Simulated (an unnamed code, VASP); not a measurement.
**InH: VASP beside the unnamed code**

Wanted: the spread between two codes on one cell, functional and k mesh. The cell is generated by rule, not measured, and may not be a known phase. The cell is taken from a series of runs on this material, whose earlier steps may have relaxed, scaled, displaced or heated it; both programs get it as it stands.

Method: plane waves, with VASP 6.6.1 beside it; PBEsol, in the unnamed code.

The structure was built from a prototype and need not be the compound's stable phase.

**1. Starting point**

The structure is monoclinic, space group C2/m (No. 12). The conventional cell has a = 17.282 Å, b = 3.326 Å, c = 6.241 Å, α = 90.00°, β = 90.00°, γ = 90.00°. Nearest to In lie 3 H at 2.34 Å. In has 6 H at 2.53 to 2.56 Å nearest. Nearest to In lie 3 H at 2.39 to 2.42 Å. Nearest to In lie 6 H at 2.39 to 2.42 Å. Nearest to H lie 3 In at 2.42 Å. H has 3 In at 2.34 Å nearest. Farther neighbours are not listed.

**2. The unnamed code: single point, PBEsol, pair 1**

The unnamed code runs on its default PAW (the set named soft_2) files.

A single point takes one fixed geometry, so differences don't come from the geometry; what else differs is listed under the comparison.

input.yaml reads:

```yaml
crystal:
  lattice:
    - [-3.325888386, 2.5922e-06, 0.0]
    - [0.0, 0.0, -6.2413504719]
    - [-1.6629509277, -8.6409102011, 0.0]
  atoms:
    - { symbol: In, position: [0.3332991171, 4.3367e-06, 0.3334017658] }
    - { symbol: In, position: [3.4215e-05, -4.3365e-06, -6.843e-05] }
    - { symbol: In, position: [0.6666666666, 0.0, 0.6666666667] }
    - { symbol: In, position: [0.3333675496, 0.5000043367, 0.3332649008] }
    - { symbol: In, position: [-3.4215e-05, 0.4999956635, 6.843e-05] }
    - { symbol: In, position: [0.6666666667, 0.5, 0.6666666666] }
    - { symbol: H, position: [0.7777777778, 0.7369921609, 0.4444444444] }
    - { symbol: H, position: [0.4444444444, 0.7852487817, 0.1111111111] }
    - { symbol: H, position: [0.1111111111, 0.7277585855, 0.7777777778] }
    - { symbol: H, position: [0.2222222222, 0.2722413884, 0.5555555556] }
    - { symbol: H, position: [0.8888888889, 0.2147515483, 0.2222222222] }
    - { symbol: H, position: [0.5555555556, 0.2630078702, 0.8888888889] }
kpoints:
  mp_grid: { grid: [10, 6, 10] }
hamiltonian:
  xc: pbesol
scf:
  occupations: { method: methfessel_paxton, width: 0.15 }
output:
  forces: true
  stress: true
  eigenvalues: true
```

The run is started by

```bash
> dft run input.yaml --threads 4 --pin off --max-ram 7168MiB --backend cpu --events-out ev --progress --plain --runs-dir out
```

Numbers of over 12 decimals in the logs are rounded to 6 here.

The program printed:

```text
Warning: the atoms were moved onto the symmetric positions of the space group found under crystal.symmetry.tolerance 1.0e-5 (fractional; no operation is sought that the atoms, as they stand in a round, miss by more than twice it, and no atom is moved by as much as it), and the run uses the moved positions. Before a round's move an operation carried an atom to 1.71e-6 Å from where it should land, the largest such dist [...]
Engine: dft, aarch64-unknown-linux-gnu
Pseudopotentials: kind: paw
Pseudopotential: In, paw, valence charge 13, recommended cutoff 420 eV (normal), In.paw
Pseudopotential: H, paw, valence charge 1, recommended cutoff 420 eV (normal), H.paw
Functional definition: PBEsol
  exchange = pbesol_x
  correlation = pbesol_c
Crystal: 12 atoms, lattice volume = 179.368 Å³
Basis set: ecut = 420 eV, 3533 PW (Γ), exchange–correlation on 48×90×120 points (8 copies of the dense FFT grid, shifted against one another)
Bands: 54, of which v1, the nominal top of the filled ones, is band 42 counted from 1 (41 counted from 0)
Symmetry: 4 space group operations
Space group: C2/m (ITA 12), of the structure as read, at distance tolerance 5.6e-5 Å
k-points: 172 of 600
Non-local potential: In, projectors of the file, l = 0: 2, l = 1: 2, l = 2: 2, l = 3: 2
Non-local potential: H, projectors of the file, l = 0: 2, l = 1: 1
PAW form: soft (Blöchl's): semilocal exchange-correlation on the pseudo side does not see the compensation charge
PAW frozen core: In, regenerated for the run's functional, and the local potential with it (the file was generated under x = pbe(κ = 0.804, μ = 0.219515), c = pbe(β = 0.066725))
PAW one-centre angular grid: In, 590 points (default); XC on 64 Gauss nodes
PAW one-centre angular grid: H, 110 points (default); XC on 64 Gauss nodes
Initial density: superposition of atomic densities (neutral atoms: chi_scale 0, normalization atom), corrected by the library's trained network
Initial wavefunctions: pseudopotential atomic-orbital guess
Functional: x = pbesol(κ = 0.804, μ = 0.123457), c = pbesol(β = 0.046)
SCF iter   1: F=—  HF=-33240.836437 eV  |F-HF|=—  |Δ(HF+E_count)|=         —  Δρ=8.96e-3  dr2=1.32e-1  ethr=1.77e-3  ⟨swp⟩=6.3  Hψ=37250  notcnv=0  defer=4
preconditioner: auto → Kerker (q_TF=auto, 2.404 Å⁻¹)  [metal: Δε(μ)=0.004 eV  Ē_g=14.713 eV  σ=0.150 eV  W_gap=0.02  n_scr=50 (ndim 8)  ℏωp=25.4 eV  f_vac=0.000  D(μ)=3.32/eV (n_scr^D=14)]
SCF iter   2: F=—  HF=-33240.799677 eV  |F-HF|=—  |Δ(HF+E_count)|=   3.68e-2  S|Δr|=    0.00e0  Δρ=4.32e-3  dr2=3.46e-2  ethr=1.57e-4  ⟨swp⟩=1.0  Hψ=10836  notcnv=0  defer=4
SCF iter   3: F=—  HF=-33240.788559 eV  |F-HF|=—  |Δ(HF+E_count)|=   1.11e-2  S|Δr|=    0.00e0  Δρ=6.34e-4  dr2=6.88e-4  ethr=4.12e-5  ⟨swp⟩=2.0  Hψ=10487  notcnv=0  defer=4
SCF iter   4: F=—  HF=-33240.788729 eV  |F-HF|=—  |Δ(HF+E_count)|=   1.70e-4  S|Δr|=    0.00e0  Δρ=3.06e-4  dr2=1.34e-4  ethr=8.19e-7  ⟨swp⟩=2.2  Hψ=15506  notcnv=0  defer=4
SCF iter   5: F=—  HF=-33240.788683 eV  |F-HF|=—  |Δ(HF+E_count)|=   4.53e-5  S|Δr|=    0.00e0  Δρ=1.03e-4  dr2=2.16e-5  ethr=1.59e-7  ⟨swp⟩=2.1  Hψ=14734  notcnv=0  defer=4
SCF iter   6: F=—  HF=-33240.788689 eV  |F-HF|=—  |Δ(HF+E_count)|=   5.30e-6  S|Δr|=    0.00e0  Δρ=2.44e-5  dr2=9.96e-7  ethr=2.58e-8  ⟨swp⟩=3.0  Hψ=16242  notcnv=0  defer=4
SCF iter   7: F=-33240.788689 eV  HF=-33240.788689 eV  |F-HF|=6.59e-9  |Δ(HF+E_count)|=   1.80e-7  S|Δr|=    0.00e0  Δρ=4.04e-6  dr2=3.41e-8  ethr=1.19e-10  ⟨swp⟩=9.1  Hψ=38334  notcnv=0
SCF 1 converged in 7 iterations: F = -33240.788689 eV  dr2 = 3.41e-8
  greatest PAW one-centre occupation: 0.983 electrons in one spin orbital (limit 2), on the In atom at site 5 (counted from 0), in its partial waves of l = 2
SCF converged after 7 iterations
Stability not checked: this state was not tested for a lower state beside it, because cold or Methfessel-Paxton smearing, or corrected tetrahedra, fill the levels in a way that the test cannot read (fill_not_monotonic; see scf.lower_state_search)
Free energy (F): -33240.788689 eV
Harris-Foulkes:  -33240.788689 eV  (|F-HF|=6.59e-9)
Internal energy: -33240.790340 eV  (E = F + TS)
E sigma→0 (E₀):  -33240.789102 eV
Entropy (-TS):   0.001652 eV (0.138 meV/atom)
Fermi energy:    9.042864 eV
--- Per-component energies (eV) ---
  E_band       = -210.622303
  E_kinetic    = 1523.347084
  E_local      = -6780.960770  (includes V_loc(G=0)·N_el)
  E_nonlocal   = 2213.236876
  E_hartree    = 2648.036992
  E_xc         = -1335.702457
  E_vxc        = -669.394381  (∫ρ·V_xc dr)
  E_paw        = -24490.035135  (= ΣΔE_a)
  E_vpaw       = -1792.923032  (= ΣTr[D̂ρ^β])
  E_aug_tail   = -0.005531  (compensation charges beyond the density's cutoff)
  E_ewald      = -7020.122814
  E_core_change = 1.415415  (= ΣΔE_core)
  E_smearing   = 0.001652  (= −TS)
  E_closure    = 0.000000  (closes the sum)
  Σ components = -33240.788689   (vs F -33240.788689, Δ=0.00e0)
--- Forces (eV/Å), atoms counted from 1 ---
  atom   1  In    -0.00000012    -0.15518751     0.00363773
  atom   2  In     0.00000012     0.15518751    -0.00363773
  atom   3  In     0.00000000     0.00000000     0.00000000
  atom   4  In     0.00000007     0.08547448    -0.01939590
  atom   5  In    -0.00000007    -0.08547448     0.01939590
  atom   6  In     0.00000000     0.00000000     0.00000000
  atom   7  H     -0.00000003    -0.03532695     0.15255134
  atom   8  H     -0.00000005    -0.06728482    -0.32707463
  atom   9  H      0.00000002     0.02065530     0.22865496
  atom  10  H     -0.00000002    -0.02065530    -0.22865496
  atom  11  H      0.00000005     0.06728482     0.32707463
  atom  12  H      0.00000003     0.03532695    -0.15255134
  max |Σ_I F_I| component: 1.39e-17 eV/Å
--- Stress (GPa, compression-positive) ---
        0.175692      -0.000000      -0.000000
       -0.000000      -0.098070      -0.027528
       -0.000000      -0.027528       0.217534
  P = ⅓ Tr σ = 0.0984 GPa (0.984 kbar)
--- Band table (eV; the first three rows and the last of 172) ---
  k-point 0: bands = [... 38 lower, 5.2688, 7.8553, 7.8782, 10.2748, 10.3579, 11.7157, 11.7909, 12.7796, ... 8 higher]
  k-point 1: bands = [... 38 lower, 5.6406, 7.3177, 8.5453, 9.7999, 10.6937, 11.0631, 12.4667, 12.8772, ... 8 higher]
  k-point 2: bands = [... 38 lower, 6.1165, 7.0252, 9.2560, 9.2879, 10.0844, 11.3870, 12.5018, 13.3779, ... 8 higher]
  k-point 171: bands = [... 38 lower, 6.0407, 6.0457, 7.2722, 7.2740, 9.4827, 9.4943, 10.8041, 10.8493, ... 8 higher]
```

Run time: 29 s. Hardware: 4 threads of Arm Neoverse V1, shared host.

The run ends at a pressure of 0.10 GPa, with forces up to 0.33 eV/Å.

**3. VASP: single point, PBEsol, pair 1**

The same cell, functional, mesh and smearing now go to VASP, with its own data sets.

Lines of VASP's logs that name or quote its potential files are left out.

INCAR reads:

```
SYSTEM = InH
PREC = Accurate
ENCUT = 500
EDIFF = 1E-06
NELM = 120
ISMEAR = 1
SIGMA = 0.15
LREAL = .FALSE.
ALGO = Normal
GGA = PS
NBANDS = 54
LORBIT = 11
LWAVE = .FALSE.
LCHARG = .FALSE.
ISIF = 2
LASPH = .TRUE.
GGA_COMPAT = .FALSE.
KPAR = 2
```

POSCAR reads:

```
InH
1.0
   -3.3258883860      0.0000025922      0.0000000000
    0.0000000000      0.0000000000     -6.2413504719
   -1.6629509277     -8.6409102011      0.0000000000
In H
6 6
Direct
    0.3332991171      0.0000043367      0.3334017658
    0.0000342150      0.9999956635      0.9999315700
    0.6666666660      0.0000000001      0.6666666679
    0.3333675483      0.5000043367      0.3332649033
    0.9999657837      0.4999956635      0.0000684325
    0.6666666660      0.5000000001      0.6666666679
    0.7777777772      0.7369921454      0.4444444456
    0.4444444438      0.7852486168      0.1111111123
    0.1111111105      0.7277585986      0.7777777790
    0.2222222216      0.2722414015      0.5555555568
    0.8888888883      0.2147513834      0.2222222234
    0.5555555549      0.2630078547      0.8888888902
```

KPOINTS reads:

```
Automatic mesh
0
Gamma
10 6 10
0 0 0
```

Potentials, in the order of the species: In_d and H (PBE family, release 64).

The run is started by

```bash
> mpirun -np 2 vasp_std
```

The program printed:

```text
[banner, memory and clock lines left out]
running    2 mpi-ranks, on    1 nodes
 distrk:  each k-point on    1 cores,    2 groups
 distr:  one band on    1 cores,    1 groups

 POSCAR found type information on POSCAR InH
 POSCAR found :  2 types and      12 ions
|                                                                             |
|               ----> ADVICE to this user running VASP <----                  |
|                                                                             |
|     You enforced a specific xc type in the INCAR file but a different       |
|     [... a line on the potential file left out ...]
|     I HOPE YOU KNOW WHAT YOU ARE DOING!                                     |
|                                                                             |

 LDA part: xc-table for (Slater+PW92), standard interpolation
 POSCAR, INCAR and KPOINTS ok, starting setup
 FFT: planning ... GRIDC
 FFT: planning ... GRID_SOFT
 FFT: planning ... GRID
 WAVECAR not read
 entering main loop
       N       E                     dE             d eps       ncg     rms          rms(c)
DAV:   1     0.874679027593E+03    0.87468E+03   -0.37723E+04 18600   0.203E+03
DAV:   2     0.850861534914E+02   -0.78959E+03   -0.77198E+03 18576   0.524E+02
DAV:   3    -0.262778585313E+02   -0.11136E+03   -0.10839E+03 20284   0.209E+02
DAV:   4    -0.330445634316E+02   -0.67667E+01   -0.67000E+01 22200   0.545E+01
DAV:   5    -0.333108048678E+02   -0.26624E+00   -0.26615E+00 28354   0.911E+00    0.770E+00
DAV:   6    -0.322504143581E+02    0.10604E+01   -0.13417E+00 24524   0.104E+01    0.398E+00
DAV:   7    -0.321394678236E+02    0.11095E+00   -0.10822E+00 23712   0.529E+00    0.110E+00
DAV:   8    -0.321346800405E+02    0.47878E-02   -0.10489E-01 22716   0.314E+00    0.446E-01
DAV:   9    -0.321347745139E+02   -0.94473E-04   -0.87547E-03 23156   0.143E+00    0.289E-01
DAV:  10    -0.321350355766E+02   -0.26106E-03   -0.30477E-03 26828   0.455E-01    0.238E-01
DAV:  11    -0.321348943988E+02    0.14118E-03   -0.93068E-04 25890   0.326E-01    0.224E-01
DAV:  12    -0.321348879256E+02    0.64732E-05   -0.23674E-04 20532   0.235E-01    0.201E-02
DAV:  13    -0.321348908069E+02   -0.28814E-05   -0.30619E-05 25560   0.595E-02    0.143E-02
DAV:  14    -0.321348903819E+02    0.42502E-06   -0.20185E-06 12790   0.189E-02
   1 F= -.32134890E+02 E0= -.32135446E+02  d E =0.166729E-02
```

Hardware: 2 MPI ranks of Intel Xeon 6975P-C (Granite Rapids), shared host.

OUTCAR, selected parts (step 3):

```text
ion  position               nearest neighbor table
   1  0.333  0.000  0.333-  11 2.34  11 2.34   8 2.34   4 3.12   4 3.12   3 3.33   3 3.33   2 3.33
                             2 3.33
   2  0.000  1.000  1.000-   8 2.34   8 2.34  11 2.34   5 3.12   5 3.12   3 3.33   3 3.33   1 3.33
                             1 3.33
   3  0.667  0.000  0.667-   6 3.12   6 3.12   1 3.33   2 3.33   2 3.33   1 3.33
   4  0.333  0.500  0.333-  10 2.39   7 2.42   7 2.42   1 3.12   1 3.12   5 3.32   5 3.32   6 3.33
                             6 3.33
   5  1.000  0.500  0.000-   9 2.39  12 2.42  12 2.42   2 3.12   2 3.12   4 3.32   4 3.32   6 3.33
                             6 3.33
   6  0.667  0.500  0.667-   9 2.39   9 2.39  10 2.39  10 2.39   7 2.42  12 2.42   3 3.12   3 3.12
                             5 3.33   4 3.33   5 3.33   4 3.33
   7  0.778  0.737  0.444-   6 2.42   4 2.42   4 2.42
   8  0.444  0.785  0.111-   2 2.34   2 2.34   1 2.34
   9  0.111  0.728  0.778-   6 2.39   6 2.39   5 2.39
  10  0.222  0.272  0.556-   6 2.39   6 2.39   4 2.39
  11  0.889  0.215  0.222-   1 2.34   1 2.34   2 2.34
  12  0.556  0.263  0.889-   6 2.42   5 2.42   5 2.42

  LATTYP: Found a base centered orthorhombic cell.
 ALAT       =     3.3258883860
 B/A-ratio  =     5.1961524227
 C/A-ratio  =     1.8765964902

 Subroutine GETGRP returns: Found  4 space group operations
 (whereof  2 operations were pure point group operations)

The static configuration has the point symmetry C_1h.
 The point group associated with its full space group is C_2h.

 Found    172 irreducible k-points:

   k-points           NKPTS =    172   k-points in BZ     NKDIM =    172   number of bands    NBANDS=     54

   dimension x,y,z NGX =    24 NGY =   48 NGZ =   64
   dimension x,y,z NGXF=    48 NGYF=   96 NGZF=  128

   ENCUT  =  500.0 eV  36.75 Ry    6.06 a.u.   6.06 11.38 16.04*2*pi/ulx,y,z

   NELECT =      84.0000    total number of electrons

 k-points in reciprocal lattice and weights: Automatic mesh
   0.00000000  0.00000000  0.00000000       0.002
   0.10000000  0.00000000 -0.00000000       0.007
   0.20000000  0.00000000 -0.00000000       0.007
   0.30000000  0.00000000  0.00000000       0.007
   0.40000000  0.00000000  0.00000000       0.007
   0.50000000  0.00000000  0.00000000       0.003
   0.00000000  0.16666667  0.00000000       0.003
   0.10000000  0.16666667 -0.00000000       0.007
  -0.10000000  0.16666667  0.00000000       0.007
[...]
0.00000000  0.33333333  0.50000000       0.003
   0.00000000  0.50000000  0.50000000       0.002

 average (electrostatic) potential at core
       1 -94.4664       2 -94.4663       3 -94.4642       4 -94.4765       5 -94.4765
       6 -94.4598       7 -29.6591       8 -29.7183       9 -29.6876      10 -29.6876
      11 -29.7183      12 -29.6591

 E-fermi :   6.5672

 k-point     1 :       0.0000    0.0000    0.0000
  band No.  band energies     occupation
    ...
     37       2.0415      2.00000
     38       2.7488      2.00000
     39       2.7932      2.00000
     40       5.3796      2.00000
     41       5.4031      2.00000
     42       7.7996     -0.00000
     43       7.8826     -0.00000
     44       9.2408     -0.00000
     45       9.3144     -0.00000
     46      10.3043      0.00000
    ...

 k-point     2 :       0.1000    0.0000   -0.0000
  band No.  band energies     occupation
    ...
     37       2.2068      2.00000
     38       2.7697      2.00000
     39       3.0968      2.00000
     40       5.1268      2.00000
     41       5.7452      2.00000
     42       7.3645     -0.00000
     43       7.8026     -0.00000
     44       8.9585     -0.00000
     45       9.6872      0.00000
     46      10.0393      0.00000
    ...

 k-point     3 :       0.2000    0.0000   -0.0000
  band No.  band energies     occupation
    ...
     38       3.0638      2.00000
     39       3.7333      2.00000
     40       4.7366      2.00000
     41       5.7848      2.00000
     42       6.5459      1.23843
     43       7.2031     -0.00000
     44       8.6616     -0.00000
     45       9.0337     -0.00000
     46       9.2177     -0.00000
     47       9.9449      0.00000
    ...

  Total        0.0275079     -0.2751655      0.0789557     -0.0000002     -0.0304549     -0.0000000
  in kB        0.2457099     -2.4578696      0.7052580     -0.0000021     -0.2720335     -0.0000002
  external PRESSURE =      -0.5023006 kB  Pullay stress =       0.0000000 kB

  energy-cutoff  :      500.00
  volume of cell :      179.37
      direct lattice vectors                 reciprocal lattice vectors
    -3.325888386  0.000002592  0.000000000    -0.300671500  0.057864500  0.000000000
     0.000000000  0.000000000 -6.241350472     0.000000000  0.000000000 -0.160221735
    -1.662950928 -8.640910201  0.000000000    -0.000000090 -0.115728532  0.000000000

 POSITION                                       TOTAL-FORCE (eV/Angst)
 -----------------------------------------------------------------------------------
     -1.66295     -2.88089     -0.00003        -0.000000     -0.156997      0.003870
     -1.66295     -8.64032     -6.24132         0.000000      0.156997     -0.003870
     -3.32589     -5.76061     -0.00000         0.000000      0.000000      0.000000
     -1.66295     -2.87971     -3.12070         0.000000      0.087581     -0.018585
     -3.32589     -0.00059     -3.12065        -0.000000     -0.087581      0.018585
     -3.32589     -5.76061     -3.12068         0.000000      0.000000      0.000000
     -3.32589     -3.84040     -4.59983        -0.000000     -0.035229      0.151151
     -1.66294     -0.96010     -4.90101        -0.000000     -0.066974     -0.324338
     -1.66295     -6.72071     -4.54220         0.000000      0.020549      0.227067
     -1.66295     -4.80051     -1.69915        -0.000000     -0.020549     -0.227067
     -3.32589     -1.92020     -1.34034         0.000000      0.066974      0.324338
     -3.32589     -7.68081     -1.64152         0.000000      0.035229     -0.151151
 -----------------------------------------------------------------------------------
    total drift:                               -0.000000     -0.000000     -0.000002

  FREE ENERGIE OF THE ION-ELECTRON SYSTEM (eV)
  ---------------------------------------------------
  free  energy   TOTEN  =       -32.1348903819 eV

  energy  without entropy=      -32.1365576740  energy(sigma->0) =      -32.13544615

 total charge
# of ion       s       p       d       tot
------------------------------------------
    1        1.000   0.476   9.873  11.349
    2        1.000   0.476   9.873  11.349
    3        1.020   0.437   9.866  11.324
    4        1.015   0.451   9.869  11.334
    5        1.015   0.451   9.869  11.334
    6        0.990   0.487   9.876  11.353
    7        0.429   0.009   0.000   0.438
    8        0.434   0.010   0.000   0.443
    9        0.429   0.010   0.000   0.439
   10        0.429   0.010   0.000   0.439
   11        0.434   0.010   0.000   0.443
   12        0.429   0.009   0.000   0.438
--------------------------------------------------
tot          8.623   2.835  59.225  70.684

[... 3 further parts left out ...]
```

The run ends at a pressure of -0.05 GPa, with forces up to 0.33 eV/Å.

**4. Side by side**

Known differences besides the potentials themselves: the cutoff is 420 eV in the unnamed code and 500 eV in VASP; the unnamed code makes its cores anew for this functional, VASP keeps those of its PBE data sets. Total energies have different zeros and are not compared.

Both answers:

```
      quantity  unnamed  VASP  difference
pressure (GPa)    0.10  -0.05       +0.15
```

Forces on 8 of the 12 atoms, those with the largest forces and the largest differences (eV/Å; atoms numbered as in POSCAR):

```
atom        unnamed x, y, z           VASP x, y, z
 In1   0.000, -0.155, 0.004   0.000, -0.157, 0.004
 In2   0.000, 0.155, -0.004   0.000, 0.157, -0.004
 In5   0.000, -0.085, 0.019   0.000, -0.088, 0.019
  H8  0.000, -0.067, -0.327  0.000, -0.067, -0.324
  H9    0.000, 0.021, 0.229    0.000, 0.021, 0.227
 H10  0.000, -0.021, -0.229  0.000, -0.021, -0.227
 H11    0.000, 0.067, 0.327    0.000, 0.067, 0.324
 H12   0.000, 0.035, -0.153   0.000, 0.035, -0.151
```

The forces differ by 1.1 meV/Å r.m.s., which is 1.0 % of the r.m.s. force of 0.110 eV/Å (both taken over all components).

[end of part 1 of 2]

[Lines on the potential files, build, host, timing and source positions are cut from VASP's logs without a mark.]

[Logs are printed without paths, hosts, clocks, repeated set-up lines and the standing remarks that a program may print on its own settings, such as how far it seeks lower states.]

[Hosts, paths, dates, database ids (printed as entryN), source tags and the programs' standing remarks are cut or masked in the printed files.]

[VASP runs that did not converge can be left out without a line of their own.]
